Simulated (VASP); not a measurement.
Consider the following.

```xyz
2
Lattice="3.4946 -1.8849 0.0107 3.4946 1.8849 0.0107 2.4678 0.0000 3.1103" Properties=species:S:1:pos:R:3 pbc="T T T"
Sb     2.3648     0.0000     0.7831
Sb     7.0923     0.0000     2.3485
```

The numbers are results of LDA (Ceperley-Alder, Perdew-Zunger), VASP's LDA PAW potentials (set 64) (plane waves; VASP), not measurements. Run with 500 eV cut-off, 12×12×12 Γ-centred mesh, first-order Methfessel-Paxton smearing of 0.10 eV, potentials Sb.

### Question
The ions, cell shape and volume at an external pressure of 45.0 GPa are relaxed. What does this cell relax into?

### Answer

```xyz
2
Lattice="3.5242 -1.8740 0.0276 3.5242 1.8740 0.0276 2.5039 0.0000 3.1089" Properties=species:S:1:pos:R:3 pbc="T T T"
Sb     2.3877     0.0000     0.7909
Sb     7.1647     0.0000     2.3732
```
Space group R-3m (166), at a tolerance of 0.03 Å.

### Question
How do energy and volume change from the first to the last step?

### Answer
The energy (σ→0) changes by +8.9 meV/atom and the volume by -0.2 %, in 8 ionic steps.

```csv
step,E(σ→0) (eV),max force (eV/Å),pressure (GPa),volume (Å³)
1,-7.9673,0.011,44.83,40.88
2,-7.9319,0.000,45.52,40.75
3,-7.9129,0.006,45.89,40.68
4,-7.9187,0.008,45.74,40.70
5,-7.9352,0.015,45.27,40.75
6,-7.9345,0.015,45.28,40.75
7,-7.9406,0.012,45.17,40.77
8,-7.9495,0.009,44.99,40.81
```

The cell is antimony started from the A7 structure and squeezed to 45 GPa. The A7 distortion is gone here: the atoms sit at about 1/4 and 3/4 of the cell's diagonal, each with six equal neighbours at 2.74 Å, as in a slightly stretched simple cubic lattice. Real antimony is body-centred cubic at this pressure, so this cell is hypothetical. The run kept only the monoclinic point symmetry C2h, and distortions that lower it aren't found.
